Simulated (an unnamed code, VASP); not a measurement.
# Te2Pd (2H PdTe2 monolayer) in two plane-wave programs

One calculation is typed for both programs; each brings its own data sets. How far apart do they land? Of the first pair: The structure shown is the end of the unnamed-code relaxation below.

Calculated with the unnamed code; plane waves, with VASP 6.6.1 beside it; PBE.

## 1. The structure

The cell holds 3 atoms: 1 Pd and 2 Te. Its edges and angles: a = 3.950 Å, b = 3.950 Å, c = 16.590 Å, α = 90.0°, β = 90.0°, γ = 120.0°. As first built, before any earlier steps moved the atoms or strained the cell (in the runner's words): own sheet built from covalent radii; start for a relaxation. Vacuum lies along c.

## 2. The unnamed code: relaxation, PBE

The unnamed code runs on its default PAW (the set named soft_2) files.

This run makes the geometry at which the two programs are then compared.

The input, input.yaml:

```yaml
crystal:
  lattice:
    - [4.0700546071, 0.0, 0.0]
    - [-2.0350273036, 3.5247706846, 0.0]
    - [0.0, 0.0, 16.59]
  atoms:
    - { symbol: Pd, position: [0.0, 0.0, 0.5] }
    - { symbol: Te, position: [0.3333333333, 0.6666666667, 0.5856679133] }
    - { symbol: Te, position: [0.3333333333, 0.6666666667, 0.4143320867] }
kpoints:
  mp_grid: { grid: [7, 7, 1] }
scf:
  occupations: { method: fermi_dirac, width: 0.05 }
  max_iter: 100
hamiltonian:
  xc: pbe
relax:
  adjacent_minimum: "off"
  f_tol: 0.01
  max_steps: 60
  cell: { fix: [c, alpha, beta] }
```

Run with:

```bash
$ dft run input.yaml --threads 4 --pin off --max-ram 10240MiB --backend cpu --events-out ev --progress --plain --runs-dir out
```

Numbers of over 12 decimals in the logs are rounded to 6 here.

The log of the run:

```text
Engine: dft, x86_64-unknown-linux-gnu
Pseudopotentials: kind: paw
Pseudopotential: Pd, paw, valence charge 18, recommended cutoff 420 eV (normal), Pd.paw
Pseudopotential: Te, paw, valence charge 16, recommended cutoff 420 eV (normal), Te.paw
Functional definition: PBE
  parameter kappa = 0.804
  parameter beta = 0.066725
  exchange = pbe_x(kappa = kappa, mu = beta*pi^2/3)
  correlation = pbe_c(beta = beta)
Crystal: 3 atoms, lattice volume = 238.000 Å³
Basis set: ecut = 420 eV, 4651 PW (Γ), exchange–correlation on 60×60×240 points (8 copies of the dense FFT grid, shifted against one another)
Bands: 30, of which v1, the nominal top of the filled ones, is band 25 counted from 1 (24 counted from 0)
Symmetry: 12 space group operations
Space group: P-6m2 (ITA 187), of the structure as read, at distance tolerance 6.2e-5 Å
k-points: 8 of 49 (time reversal used)
Non-local potential: Pd, projectors of the file, l = 0: 2, l = 1: 2, l = 2: 2, l = 3: 1
Non-local potential: Te, projectors of the file, l = 0: 2, l = 1: 2, l = 2: 2, l = 3: 2
PAW form: soft (Blöchl's): semilocal exchange-correlation on the pseudo side does not see the compensation charge
PAW one-centre angular grid: Pd, 590 points (default); XC on 64 Gauss nodes
PAW one-centre angular grid: Te, 590 points (default); XC on 64 Gauss nodes
Initial density: superposition of atomic densities (neutral atoms: chi_scale 0, normalization atom), corrected by the library's trained network
Initial wavefunctions: pseudopotential atomic-orbital guess
Functional: x = pbe(κ = 0.804, μ = 0.219515), c = pbe(β = 0.066725)
SCF iter   1: F=—  HF=-20933.075221 eV  |F-HF|=—  |Δ(HF+E_count)|=         —  Δρ=2.09e-3  dr2=7.52e-3  ethr=1.77e-3  ⟨swp⟩=9.2  Hψ=1186  notcnv=0
preconditioner: auto → LDOS  [metal: Δε(μ)=0.076 eV  Ē_g=7.741 eV  σ=0.050 eV  W_gap=0.33  n_scr=40 (ndim 8)  ℏωp=11.3 eV  f_vac=0.620  D(μ)=2.15/eV (n_scr^D=6)  β→1.0]
SCF iter   2: F=—  HF=-20933.078125 eV  |F-HF|=—  |Δ(HF+E_count)|=   2.90e-3  Δρ=9.28e-4  dr2=4.38e-3  ethr=1.50e-5  ⟨swp⟩=2.6  Hψ=531  notcnv=0
SCF iter   3: F=—  HF=-20933.077502 eV  |F-HF|=—  |Δ(HF+E_count)|=   6.23e-4  Δρ=5.87e-4  dr2=1.16e-3  ethr=8.77e-6  ⟨swp⟩=2.0  Hψ=447  notcnv=0
SCF iter   4: F=—  HF=-20933.077228 eV  |F-HF|=—  |Δ(HF+E_count)|=   2.73e-4  Δρ=1.36e-4  dr2=4.77e-5  ethr=2.32e-6  ⟨swp⟩=2.0  Hψ=429  notcnv=0
SCF iter   5: F=—  HF=-20933.077295 eV  |F-HF|=—  |Δ(HF+E_count)|=   6.67e-5  Δρ=7.32e-5  dr2=1.54e-5  ethr=9.54e-8  ⟨swp⟩=2.0  Hψ=462  notcnv=0
SCF iter   6: F=—  HF=-20933.077296 eV  |F-HF|=—  |Δ(HF+E_count)|=   1.19e-6  Δρ=1.29e-5  dr2=5.70e-7  ethr=3.08e-8  ⟨swp⟩=2.0  Hψ=308  notcnv=0
SCF iter   7: F=-20933.077297 eV  HF=-20933.077297 eV  |F-HF|=1.37e-8  |Δ(HF+E_count)|=   6.31e-7  Δρ=2.58e-6  dr2=2.29e-8  ethr=2.00e-10  ⟨swp⟩=5.0  Hψ=847  notcnv=0
SCF 1 converged in 7 iterations: F = -20933.077297 eV  dr2 = 2.29e-8
  greatest PAW one-centre occupation: 0.999 electrons in one spin orbital (limit 2), on the Pd atom at site 0 (counted from 0), in its partial waves of l = 0
relax step   1: F+E_penalty+E_count = -20933.07729699 eV  Δ(F+E_penalty+E_count) = +0.000e0 eV  max|allowed force component| = 7.095e-2 eV/Å  Δτ_max = 0.0000 Å  P = +0.003 GPa  Ω = 238.000 Å³  fix = [c, alpha, beta]  reactions: c +0.134 GPa  (7 SCF iters, dr2 threshold 1.00e-7 eV, accepted)
[...]
relax step   5: F+E_penalty+E_count = -20933.08583318 eV  Δ(F+E_penalty+E_count) = +6.438e-4 eV  max|allowed force component| = 2.301e-2 eV/Å  Δτ_max = 0.0272 Å  P = -0.025 GPa  Ω = 227.974 Å³  energy of the carried Pulay correction = +7.903e-4 eV  fix = [c, alpha, beta]  (6 SCF iters, dr2 threshold 3.00e-7 eV, rejected (line search))
[...]
relax step   6: F+E_penalty+E_count = -20933.08769712 eV  Δ(F+E_penalty+E_count) = -1.220e-3 eV  max|allowed force component| = 2.824e-2 eV/Å  Δτ_max = 0.0002 Å  P = -0.035 GPa  Ω = 223.554 Å³  energy of the carried Pulay correction = +1.150e-3 eV  fix = [c, alpha, beta]  reactions: c -0.064 GPa  (9 SCF iters, accepted)
[...]
relax step   7: F+E_penalty+E_count = -20933.08774848 eV  Δ(F+E_penalty+E_count) = -5.136e-5 eV  max|allowed force component| = 5.657e-3 eV/Å  Δτ_max = 0.0062 Å  P = +0.004 GPa  Ω = 224.154 Å³  energy of the carried Pulay correction = +1.100e-3 eV  fix = [c, alpha, beta]  reactions: c +0.009 GPa  (6 SCF iters, dr2 threshold 4.98e-8 eV, accepted)
[...]
relax step   8: F+E_penalty+E_count = -20933.08659225 eV  Δ(F+E_penalty+E_count) = +1.156e-3 eV  max|allowed force component| = 5.849e-3 eV/Å  Δτ_max = 0.0000 Å  P = +0.006 GPa  Ω = 224.154 Å³  fix = [c, alpha, beta]  reactions: c +0.013 GPa  stress off target by 3.37e-3 GPa on what of the cell is left free  SCF on the basis re-selected at this cell (its energy is not comparable with the rows above)  (6 SCF iters)
basis re-selected at this cell: Δ(F+E_penalty+E_count) = +1.156e-3 eV, ΔP = +0.002 GPa vs the last step (what re-selecting the basis moved, of the pressure what is left beyond the Pulay correction that the steps carried, after the strain that the cell walked since its last selection, with what the two solves' SCF thresholds leave and, on support functions, any second-order correction that the steps lacked; it is no measure of the basis error at this ecutwfc). The dense FFT grid was sized anew with the basis: this SCF ran on 27×27×120 points, the steps before it on 30×30×120, so part of this shift can come from that change (see relax.cell in the input reference). [rest of the remark cut]
SCF converged after 6 iterations
Free energy (F): -20933.086592 eV
Harris-Foulkes:  -20933.086592 eV  (|F-HF|=5.09e-10)
Internal energy: -20933.070400 eV  (E = F + TS)
E sigma→0 (E₀):  -20933.078496 eV
Entropy (-TS):   -0.016192 eV (-5.397 meV/atom)
Fermi energy:    1.512207 eV
--- Per-component energies (eV) ---
  E_band       = -1255.311264
  E_kinetic    = 874.091292
  E_local      = -29464.351659  (includes V_loc(G=0)·N_el)
  E_nonlocal   = -403.241374
  E_hartree    = 14623.582867
  E_xc         = -416.258630
  E_vxc        = -418.522008  (∫ρ·V_xc dr)
  E_paw        = -13075.645281  (= ΣΔE_a)
  E_vpaw       = -1090.452952  (= ΣTr[D̂ρ^β])
  E_aug_tail   = -0.000169  (compensation charges beyond the density's cutoff)
  E_ewald      = 6928.752553
  E_smearing   = -0.016192  (= −TS)
  E_closure    = -0.000000  (closes the sum)
  Σ components = -20933.086592   (vs F -20933.086592, Δ=0.00e0)
--- Forces (eV/Å), atoms counted from 1 ---
  atom   1  Pd    -0.00000000     0.00000000     0.00000000
  atom   2  Te     0.00000000    -0.00000000     0.00584850
  atom   3  Te     0.00000000    -0.00000000    -0.00584850
  max |Σ_I F_I| component: 1.20e-16 eV/Å
--- Stress (GPa, compression-positive) ---
        0.003371      -0.000000      -0.000000
       -0.000000       0.003371      -0.000000
       -0.000000      -0.000000       0.012611
  P = ⅓ Tr σ = 0.0065 GPa (0.065 kbar)
--- Relaxed structure (7 steps of the walk, 6 accepted, 1 SCFs on fresh bases) ---
  F+E_penalty+E_count = -20933.08659225 eV   max|allowed force component| = 5.849e-3 eV/Å   (the final SCF, on the basis selected at the relaxed cell)
  cell:  # Å, volume = 224.1543 Å³
    - [3.949890, 2.8015019967256028e-11, 0]
    - [-1.974945, 3.420705, 0]
    - [0, 0, 16.59]
  atoms:
    - { symbol: Pd, position: [0, -2.8783559898885993e-17, 0.500000] }
    - { symbol: Te, position: [0.333333, 0.666667, 0.590270] }
    - { symbol: Te, position: [0.333333, 0.666667, 0.409730] }
```

The job ended after 3.4 s (4 threads of AMD EPYC 9R45 (Zen 5), shared host; peak memory 0.61 GiB).

In the SCF lines HF is the Harris–Foulkes energy and dr2 the Hartree energy of the density residual, in eV; the loop may stop once dr2 is under the threshold and the program's other checks hold. Hψ counts applications of the Hamiltonian.

## 3. VASP: single point, PBE, cell relaxed in part, pair 1

The same cell, functional, mesh and smearing now go to VASP, with its own data sets.

Lines of VASP's logs that name or quote its potential files are left out.

The input, INCAR:

```
PREC = Accurate ; ENCUT = 520
EDIFF = 1E-7 ; ISMEAR = -1
SIGMA = 0.05 ; LREAL = F
LASPH = T ; NELM = 100
ALGO = Normal ; ISIF = 2
LWAVE = F ; LCHARG = T
GGA = PE ; LELF = T
LVHAR = T ; NBANDS = 18
```

The input, POSCAR:

```
Te2Pd
1.0
    3.9498902396      0.0000000000      0.0000000000
   -1.9749451198      3.4207052896      0.0000000000
    0.0000000000      0.0000000000     16.5900000000
Pd Te
1 2
Direct
    0.0000000000      0.0000000000      0.5000000000
    0.3333333333      0.6666666667      0.5902702494
    0.3333333333      0.6666666667      0.4097297506
```

The input, KPOINTS:

```
Automatic mesh
0
Gamma
  7 7 1
```

Potentials, in the order of the species: Pd and Te (PBE family, release 64).

Run with:

```bash
$ mpirun -np 1 vasp_std > vasp.out
```

The log of the run:

```text
[banner, memory and clock lines left out]
POSCAR found type information on POSCAR PdTe
 POSCAR found :  2 types and       3 ions
 LDA part: xc-table for (Slater+PW92), standard interpolation
 POSCAR, INCAR and KPOINTS ok, starting setup
 FFT: planning ... GRIDC
 FFT: planning ... GRID_SOFT
 FFT: planning ... GRID
 WAVECAR not read
 entering main loop
N       E                     dE             d eps       ncg     rms          rms(c)
DAV:   1     0.129249405218E+03    0.12925E+03   -0.75101E+03   288   0.911E+02
DAV:   2    -0.260219633952E+01   -0.13185E+03   -0.12607E+03   382   0.161E+02
DAV:   3    -0.118105925664E+02   -0.92084E+01   -0.91245E+01   328   0.490E+01
DAV:   4    -0.120585193915E+02   -0.24793E+00   -0.24777E+00   444   0.817E+00
DAV:   5    -0.120611272807E+02   -0.26079E-02   -0.26078E-02   400   0.855E-01    0.108E+01
DAV:   6    -0.119047755651E+02    0.15635E+00   -0.36222E-01   354   0.536E+00    0.613E+00
DAV:   7    -0.119171700769E+02   -0.12395E-01   -0.60826E-01   332   0.687E+00    0.214E+00
DAV:   8    -0.118338615174E+02    0.83309E-01   -0.34833E-01   300   0.570E+00    0.503E-01
DAV:   9    -0.118345174589E+02   -0.65594E-03   -0.20658E-02   346   0.794E-01    0.408E-01
DAV:  10    -0.118334512620E+02    0.10662E-02   -0.26236E-03   364   0.458E-01    0.109E-01
DAV:  11    -0.118332382641E+02    0.21300E-03   -0.30509E-04   348   0.103E-01    0.582E-02
DAV:  12    -0.118330830761E+02    0.15519E-03   -0.14281E-04   346   0.448E-02    0.419E-02
DAV:  13    -0.118330468038E+02    0.36272E-04   -0.53548E-05   332   0.242E-02    0.408E-02
DAV:  14    -0.118330316708E+02    0.15133E-04   -0.60710E-05   304   0.588E-02    0.156E-02
DAV:  15    -0.118330701318E+02   -0.38461E-04   -0.84680E-06   316   0.168E-02    0.148E-02
DAV:  16    -0.118331345601E+02   -0.64428E-04   -0.78158E-06   312   0.156E-02    0.106E-02
DAV:  17    -0.118331614491E+02   -0.26889E-04   -0.97266E-07   340   0.668E-03    0.881E-03
DAV:  18    -0.118331860432E+02   -0.24594E-04   -0.56647E-07   288   0.273E-03    0.480E-03
DAV:  19    -0.118331910360E+02   -0.49928E-05   -0.22305E-07   284   0.346E-03    0.281E-03
DAV:  20    -0.118331934193E+02   -0.23833E-05   -0.44875E-07   314   0.469E-03    0.263E-03
DAV:  21    -0.118331934989E+02   -0.79619E-07   -0.34211E-08   290   0.178E-03
   1 F= -.11833193E+02 E0= -.11825050E+02  d E =-.162877E-01
```

(Part 1 of 2 ends here.)

[Lines on the potential files, build, host, timing and source positions are cut from VASP's logs without a mark.]

[Logs are printed without paths, hosts, clocks, repeated set-up lines and the standing remarks that a program may print on its own settings, such as how far it seeks lower states.]

[Hosts, paths, dates, database ids (printed as entryN), source tags and the programs' standing remarks are cut or masked in the printed files.]

[VASP runs that did not converge can be left out without a line of their own.]
